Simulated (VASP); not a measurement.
# ScSnB (ScSnB in the AlB2 type) (P-6m2) in VASP: notebook

The runs below take ScSnB (ScSnB in the AlB2 type) through single point, relaxation of cell and atoms, with PBEsol.

All numbers are computed with VASP 6.6.1; they aren't measurements. Logs are shortened: lines on timing, memory, paths and dates and some standing lists are left out, and cuts for length are marked.

## 1. The cell of the first run

It takes space group P-6m2 (No. 187, hexagonal). The conventional cell has a = 3.844 Å, b = 3.844 Å, c = 3.829 Å, α = 90.00°, β = 90.00°, γ = 120.00°. Sc (site symmetry -6m2) has 6 Sn at 2.93 Å and 6 B at 2.93 Å and 8 Sc at 3.83 to 3.84 Å within 3.9 Å. Within 3.0 Å of B (site symmetry -6m2) lie 3 Sn at 2.22 Å and 6 Sc at 2.93 Å. Within 3.0 Å of Sn (site symmetry -6m2) lie 3 B at 2.22 Å and 6 Sc at 2.93 Å.

## 2. Single point, PBEsol

The input, INCAR:

```
ALGO = Normal
EDIFF = 1E-6
ENCUT = 520
GGA = PS
ISIF = 2
ISMEAR = 0
LASPH = True
LCHARG = False
LREAL = False
LWAVE = False
NBANDS = 21
NELM = 60
PREC = Accurate
SIGMA = 0.1
```

The input, KPOINTS:

```
k-points
0
Gamma
  9 9 8
```

The input, POSCAR:

```
ScSnB
1.0
    3.8438640413      0.0000027610      0.0000000000
   -1.9219344117      3.3288825279      0.0000000000
    0.0000000000      0.0000000000      3.8285556401
Sc B Sn
1 1 1
Direct
    0.0000000000      0.0000000000      0.0000000000
    0.3333333333      0.6666666667      0.5000000000
    0.6666666667      0.3333333333      0.5000000000
```

Potentials or basis: VASP PAW PBE potentials, release 64 (Sc_sv, B, Sn_d).

On the command line:

```console
cat potpaw_PBE.64/Sc_sv/POTCAR potpaw_PBE.64/B/POTCAR potpaw_PBE.64/Sn_d/POTCAR > POTCAR
mpirun -np 1 vasp_std > vasp.out
```

OUTCAR:

```text
EDIFF = 1E-6
   ENCUT = 520
   GGA = PS
   ISIF = 2
   ISMEAR = 0
   LASPH = True
   LREAL = False
   NELM = 60
   PREC = Accurate

 ion  position               nearest neighbor table
   1  0.000  0.000  0.000-   3 2.93   3 2.93   3 2.93   3 2.93   3 2.93   3 2.93
   2  0.333  0.667  0.500-   3 2.22   3 2.22   3 2.22
   3  0.667  0.333  0.500-   2 2.22   2 2.22   2 2.22   1 2.93   1 2.93   1 2.93   1 2.93   1 2.93
                             1 2.93

  LATTYP: Found a hexagonal cell.
 ALAT       =     3.8438640413
 C/A-ratio  =     0.9960174447

  Lattice vectors:

 A1 = (   3.8438640413,   0.0000027610,   0.0000000000)
 A2 = (  -1.9219344117,   3.3288825279,   0.0000000000)
 A3 = (   0.0000000000,   0.0000000000,   3.8285556401)

Analysis of symmetry for initial positions (statically):
=====================================================================
 Subroutine PRICEL returns:
 Original cell was already a primitive cell.

 Routine SETGRP: Setting up the symmetry group for a
 hexagonal supercell.

 Subroutine GETGRP returns: Found 12 space group operations
 (whereof 12 operations were pure point group operations)
 out of a pool of 24 trial point group operations.

The static configuration has the point symmetry D_3h.

Analysis of symmetry for dynamics (positions and initial velocities):
=====================================================================
 Subroutine PRICEL returns:
 Original cell was already a primitive cell.

 Routine SETGRP: Setting up the symmetry group for a
 hexagonal supercell.

 Subroutine GETGRP returns: Found 12 space group operations
 (whereof 12 operations were pure point group operations)
 out of a pool of 24 trial point group operations.

The dynamic configuration has the point symmetry D_3h.

 Subroutine INISYM returns: Found 12 space group operations
 (whereof 12 operations are pure point group operations),
 and found     1 'primitive' translations

----------------------------------------------------------------------------------------

                                     Primitive cell

  volume of cell :      48.9893

  direct lattice vectors                    reciprocal lattice vectors
     3.843864041  0.000002761  0.000000000     0.260154775  0.150200679  0.000000000
    -1.921934412  3.328882528  0.000000000    -0.000000216  0.300400983  0.000000000
     0.000000000  0.000000000  3.828555640     0.000000000  0.000000000  0.261195107

  length of vectors
     3.843864041  3.843864041  3.828555640     0.300400983  0.300400983  0.261195107

  position of ions in fractional coordinates (direct lattice)
     0.000000000  0.000000000  0.000000000
     0.333333333  0.666666667  0.500000000
     0.666666667  0.333333333  0.500000000

  ion indices of the primitive-cell ions
   primitive index   ion index
                 1           1
                 2           2
                 3           3

----------------------------------------------------------------------------------------

 KPOINTS: k-points

Automatic generation of k-mesh.
 Grid dimensions read from file:
 generate k-points for:    9    9    8

 Generating k-lattice:

  Cartesian coordinates                     Fractional coordinates (reciprocal lattice)
     0.028906086  0.016688964  0.000000000     0.111111111  0.000000000  0.000000000
    -0.000000024  0.033377887  0.000000000     0.000000000  0.111111111  0.000000000
     0.000000000  0.000000000  0.032649388     0.000000000  0.000000000  0.125000000

  Length of vectors
     0.033377887  0.033377887  0.032649388

  Shift w.r.t. Gamma in fractional coordinates (k-lattice)
     0.000000000  0.000000000  0.000000000

 Subroutine IBZKPT returns following result:
 ===========================================

 Found     60 irreducible k-points:

 Following reciprocal coordinates:
            Coordinates               Weight
  0.000000  0.000000  0.000000      1.000000
  0.111111  0.000000  0.000000      6.000000
  0.222222 -0.000000  0.000000      6.000000
  0.333333  0.000000  0.000000      6.000000
  0.444444 -0.000000  0.000000      6.000000
  0.111111  0.111111  0.000000      6.000000
[... 16 lines left out ...]
  0.333333  0.222222  0.125000     24.000000
  0.333333  0.333333  0.125000      4.000000
 [... further k-points ...]
   k-points           NKPTS =     60   k-points in BZ     NKDIM =     60   number of bands    NBANDS=     21
   number of dos      NEDOS =    301   number of ions     NIONS =      3
   total plane-waves  NPLWV =  25200
   dimension x,y,z NGX =    30 NGY =   30 NGZ =   28
   dimension x,y,z NGXF=    60 NGYF=   60 NGZF=   56
   ions per type =               1   1   1
   NGX,Y,Z   is equivalent  to a cutoff of  12.97, 12.97, 12.16 a.u.
   NGXF,Y,Z  is equivalent  to a cutoff of  25.95, 25.95, 24.32 a.u.
 SYSTEM =  unknown system
   PREC   = accura    normal or accurate (medium, high low for compatibility)
   ISTART =      0    job   : 0-new  1-cont  2-samecut
   ICHARG =      2    charge: 1-file 2-atom 10-const
   ISPIN  =      1    spin polarized calculation?
   LNONCOLLINEAR =      F non collinear calculations
   LSORBIT =      F    spin-orbit coupling
   LASPH  =      T    aspherical Exc in radial PAW
   ENCUT  =  520.0 eV  38.22 Ry    6.18 a.u.   7.15  7.15  7.12*2*pi/ulx,y,z
   NELM   =     60;   NELMIN=  2; NELMDL= -5     # of ELM steps
   EDIFF  = 0.1E-05   stopping-criterion for ELM
   LREAL  =      F    real-space projection
   EDIFFG = 0.1E-04   stopping-criterion for IOM
   NSW    =      0    number of steps for IOM
   IBRION =     -1    ionic relax: 0-MD 1-quasi-New 2-CG
   NFREE  =      0    steps in history (QN), initial steepest desc. (CG)
   ISIF   =      2    stress and relaxation
   ISYM   =      2    0-nonsym 1-usesym 2-fastsym
   POTIM  = 0.5000    time-step for ionic-motion
   TEBEG  =    0.0;   TEEND  =   0.0 temperature during run
   PSTRESS=    0.0 pullay stress
   NELECT =      28.0000    total number of electrons
   NUPDOWN=      -1.0000    fix difference up-down
   EMIN   =  10.00;   EMAX   =-10.00  energy-range for DOS
   EFERMI =   0.00;   METHOD = LEGACY
   ISMEAR =     0;   SIGMA  =   0.10  broadening in eV -4-tet -1-fermi 0-gaus
   EFERMI_NEDOS =   21; number of points for ismear=-14 and -15
   IALGO  =     38    algorithm
   IMIX   =      4    mixing-type and parameters
     AMIX     =   0.40;   BMIX     =  1.00
     AMIX_MAG =   1.60;   BMIX_MAG =  1.00
  volume/ion in A,a.u.               =      16.33       110.20
  Fermi-wavevector in a.u.,A,eV,Ry     =   1.358606  2.567394 25.113785  1.845811
  Thomas-Fermi vector in A             =   2.485425
   LORBIT       =      0    0 simple, 1 ext, 2 COOP (PROOUT), +10 PAW based schemes
   GGA     = PS    functional components
   LHFCALC =     F    Hartree Fock is set to
   AEXX    =    0.0000 exact exchange contribution
   IVDW    =     0    specifies the selected vdW correction
   LEPSILON=     F    determine dielectric tensor
   LRPA    =     F    only Hartree local field effects (RPA)
 non-spin polarized calculation
 Gauss-broadening in eV      SIGMA  =   0.10
  energy-cutoff  :      520.00
  volume of cell :       48.99
 maximum number of plane-waves:      1341
 NGX is ok and might be reduce to    30
   NGX = 15   NGY = 15   NGZ = 15

 number of electron      27.9999996 magnetization

 Free energy of the ion-electron system (eV)
  ---------------------------------------------------
  ext. energy  EPLUGINS =         0.00000000
  ---------------------------------------------------
  free energy    TOTEN  =       -18.02183640 eV

  energy without entropy =      -18.02020487  energy(sigma->0) =      -18.02102063

 E-fermi :   8.3932     XC(G=0): -11.3351

 val. band max:        8.2315599172   @ k =   0.1111   0.0000   0.3750
 cond. band min:       8.4262653521   @ k =   0.3333   0.2222   0.0000
 fundamental gap:      0.1947054349
 Fermi energy:         8.3931707803

 k-point     1 :       0.0000    0.0000    0.0000
  band No.  band energies     occupation
      1     -41.3985      2.00000
      2     -20.2205      2.00000
      3     -20.1054      2.00000
      4     -20.1054      2.00000
      5     -13.6902      2.00000
      6     -13.6902      2.00000
[... 13 lines left out ...]
     20      11.9386      0.00000
     21      11.9386      0.00000

 k-point     2 :       0.1111    0.0000    0.0000
  band No.  band energies     occupation
      1     -41.3979      2.00000
      2     -20.2201      2.00000
      3     -20.1141      2.00000
      4     -20.1072      2.00000
      5     -13.6916      2.00000
      6     -13.6820      2.00000
[... 13 lines left out ...]
     20      11.9911      0.00000
     21      12.6564      0.00000

 k-point     3 :       0.2222   -0.0000    0.0000
  band No.  band energies     occupation
      1     -41.3963      2.00000
      2     -20.2191      2.00000
      3     -20.1362      2.00000
      4     -20.1117      2.00000
      5     -13.6970      2.00000
      6     -13.6610      2.00000
[... 13 lines left out ...]
     20      12.4463      0.00000
     21      13.4530      0.00000

 k-point     4 :       0.3333    0.0000    0.0000
  band No.  band energies     occupation
      1     -41.3945      2.00000
      2     -20.2180      2.00000
      3     -20.1610      2.00000
      4     -20.1168      2.00000
      5     -13.7043      2.00000
      6     -13.6370      2.00000
[... 13 lines left out ...]
     20      13.1491      0.00000
     21      13.1941      0.00000

 k-point     5 :       0.4444   -0.0000    0.0000
  band No.  band energies     occupation
      1     -41.3933      2.00000
      2     -20.2173      2.00000
      3     -20.1771      2.00000
      4     -20.1201      2.00000
      5     -13.7092      2.00000
      6     -13.6212      2.00000
[... 13 lines left out ...]
     20      12.8448      0.00000
     21      13.5279      0.00000

 k-point     6 :       0.1111    0.1111    0.0000
  band No.  band energies     occupation
      1     -41.3968      2.00000
      2     -20.2194      2.00000
      3     -20.1287      2.00000
      4     -20.1111      2.00000
      5     -13.6915      2.00000
      6     -13.6729      2.00000
[... 13 lines left out ...]
     20      12.1989      0.00000
     21      13.6503      0.00000

 k-point     7 :       0.2222    0.1111    0.0000
  band No.  band energies     occupation
      1     -41.3951      2.00000
      2     -20.2184      2.00000
      3     -20.1503      2.00000
      4     -20.1178      2.00000
      5     -13.6943      2.00000
      6     -13.6561      2.00000
[... 13 lines left out ...]
     20      12.7779      0.00000
     21      13.1241      0.00000
[... 291 lines left out ...]
      1     -41.3931      2.00000
      2     -20.2258      2.00000
      3     -20.1674      2.00000
      4     -20.1236      2.00000
      5     -13.6973      2.00000
      6     -13.6339      2.00000
[... 13 lines left out ...]
     20      12.2974      0.00000
     21      14.2734      0.00000

 k-point    21 :       0.4444    0.1111    0.1250
  band No.  band energies     occupation
      1     -41.3925      2.00000
      2     -20.2252      2.00000
      3     -20.1747      2.00000
      4     -20.1260      2.00000
      5     -13.6990      2.00000
      6     -13.6235      2.00000
[... 13 lines left out ...]
     20      12.4582      0.00000
     21      14.6667      0.00000

 k-point    22 :       0.2222    0.2222    0.1250
  band No.  band energies     occupation
      1     -41.3932      2.00000
      2     -20.2258      2.00000
      3     -20.1606      2.00000
      4     -20.1286      2.00000
      5     -13.6841      2.00000
      6     -13.6488      2.00000
[... 13 lines left out ...]
     20      12.7008      0.00000
     21      13.5760      0.00000

 k-point    23 :       0.3333    0.2222    0.1250
  band No.  band energies     occupation
      1     -41.3923      2.00000
      2     -20.2249      2.00000
      3     -20.1661      2.00000
      4     -20.1380      2.00000
      5     -13.6799      2.00000
      6     -13.6359      2.00000
[... 13 lines left out ...]
     20      13.1161      0.00000
     21      14.1640      0.00000

 k-point    24 :       0.3333    0.3333    0.1250
  band No.  band energies     occupation
      1     -41.3920      2.00000
      2     -20.2246      2.00000
      3     -20.1576      2.00000
      4     -20.1517      2.00000
      5     -13.6678      2.00000
      6     -13.6380      2.00000
[... 13 lines left out ...]
     20      13.5425      0.00000
     21      13.7324      0.00000

 [... further k-points ...]
[... 5 lines left out ...]
  --------------------------------------------------------------------------------------
  -------------------------------------------------------------------------------------
  Total       -0.0013222     -0.0013222      0.0321454     -0.0000000     -0.0000000      0.0000000
  in kB       -0.0432418     -0.0432418      1.0513041     -0.0000000     -0.0000000      0.0000000
  external PRESSURE =       0.3216069 kB  Pullay stress =       0.0000000 kB

 VOLUME and BASIS-vectors are now :
 -----------------------------------------------------------------------------
  energy-cutoff  :      520.00
  volume of cell :       48.99
      direct lattice vectors                 reciprocal lattice vectors
     3.843864041  0.000002761  0.000000000     0.260154775  0.150200679  0.000000000
    -1.921934412  3.328882528  0.000000000    -0.000000216  0.300400983  0.000000000
     0.000000000  0.000000000  3.828555640     0.000000000  0.000000000  0.261195107

 POSITION                                       TOTAL-FORCE (eV/Angst)
 -----------------------------------------------------------------------------------
      0.00000      0.00000      0.00000         0.000000      0.000000      0.000000
     -0.00000      2.21926      1.91428        -0.000000     -0.000000      0.000000
      1.92193      1.10963      1.91428         0.000000      0.000000      0.000000
 -----------------------------------------------------------------------------------
    total drift:                                0.000001     -0.000001      0.000000

  FREE ENERGIE OF THE ION-ELECTRON SYSTEM (eV)
  ---------------------------------------------------
  free  energy   TOTEN  =       -18.0218363967 eV

  energy  without entropy=      -18.0202048668  energy(sigma->0) =      -18.02102063
```

Wall time 31 s (1 thread of Intel Xeon Platinum 8488C (Sapphire Rapids), shared host); peak memory 0.21 GiB.

What came out:

* Free energy: -18.0218 eV
* Pressure: 0.0 GPa
* Band gap on the k mesh: zero (bands 14 and 15 overlap by 0.48 eV)

Levels at points of the mesh, in eV from the Fermi level:
| k point | band 10 | band 11 | band 12 | band 13 | band 14 | band 15 | band 16 | band 17 | band 18 | band 19 |
| --- | --- | --- | --- | --- | --- | --- | --- | --- | --- | --- |
| (0.00, 0.00, 0.00) | -12.57 | -2.56 | -2.56 | -2.37 | -1.21 | 0.48 | 1.44 | 1.44 | 1.98 | 1.98 |
| (0.00, 0.00, 0.50) | -11.45 | -6.56 | -1.41 | -1.41 | -0.27 | -0.27 | 0.64 | 0.64 | 1.57 | 1.86 |

Caveat: the PAW data sets were made with another functional, which shifts forces and pressure a little; spin-orbit coupling is left out, which moves the levels of the heavy elements.

## 3. Relaxation of cell and atoms, PBEsol

This run uses another cell than the first one, of 16.29 Å³/atom.

The input, INCAR:

```
PREC = Accurate
ENCUT = 600
EDIFF = 1E-6
ISMEAR = 0
SIGMA = 0.1
LREAL = False
LASPH = True
NELM = 60
ALGO = Normal
ISIF = 3
LWAVE = False
LCHARG = False
GGA = PS
IBRION = 2
NSW = 100
EDIFFG = -0.005
```

The input, KPOINTS:

```
regular mesh
0
Gamma
  9 9 8
```

The input, POSCAR:

```
ScSnB
1.0
    3.8541781540      0.0000027684      0.0000000000
   -1.9270914745      3.3378148079      0.0000000000
    0.0000000000      0.0000000000      3.7989896390
Sc B Sn
1 1 1
Direct
    0.0000000000      0.0000000000      0.0000000000
    0.3333333333      0.6666666667      0.5000000000
    0.6666666667      0.3333333333      0.5000000000
```

Potentials or basis: VASP PAW PBE potentials, release 64 (Sc_sv, B, Sn_d).

On the command line:

```console
cat potpaw_PBE.64/Sc_sv/POTCAR potpaw_PBE.64/B/POTCAR potpaw_PBE.64/Sn_d/POTCAR > POTCAR
mpirun -np 1 vasp_std > vasp.out
```

It took 1.9 min on 1 thread of Intel Xeon Platinum 8488C (Sapphire Rapids), shared host; peak memory 0.23 GiB.

It converged, with:

- Free energy: -18.0234 eV
- Relaxed volume: 16.35 Å³/atom
- Relaxed cell: a = 3.844 Å, b = 3.844 Å, c = 3.833 Å, α = 90.00°, β = 90.00°, γ = 120.00°
- Space group after relaxing (to 0.1 Å): P-6m2 (No. 187)
- Energy gained by relaxing: 0.6 meV/atom
- Ionic steps: 8
- Pressure after relaxing: 0.0 GPa
- Band gap on the k mesh: zero (bands 14 and 15 overlap by 0.48 eV)

The path:
| step | energy change (eV) | largest force (eV/Å) | pressure (GPa) | volume (Å³) |
| --- | --- | --- | --- | --- |
| 1 | 0.0000 | 0.0000 | 0.04 | 48.87 |
| 2 | -0.0016 | 0.0000 | 0.22 | 48.90 |
| 3 | -0.0017 | 0.0000 | 0.29 | 48.91 |
| 4 | -0.0017 | 0.0000 | 0.29 | 48.91 |
| 5 | -0.0018 | 0.0000 | -0.20 | 49.14 |
| 6 | -0.0019 | 0.0000 | 0.07 | 49.04 |
| 7 | -0.0018 | 0.0000 | -0.05 | 49.07 |
| 8 | -0.0019 | 0.0000 | -0.02 | 49.06 |

Final structure:
```
Sc B Sn
1.0
     3.84430    0.00000    0.00000
    -1.92215    3.32926    0.00000
     0.00000    0.00000    3.83308
Sc B Sn
1 1 1
Cartesian
  -1.9222 3.3293 0.0000
  0.0000 2.2195 1.9165
  1.9221 1.1098 1.9165
```

Levels at points of the mesh, in eV from the Fermi level:
```csv
k point,band 12,band 13,band 14,band 15,band 16,band 17
"(0.00, 0.00, 0.00)",-2.56,-2.38,-1.21,0.48,1.44,1.44
"(0.00, 0.00, 0.50)",-1.41,-1.41,-0.27,-0.27,0.64,0.64
```

Caveat: the PAW data sets were made with another functional, which shifts forces and pressure a little; spin-orbit coupling is left out, which moves the levels of the heavy elements.
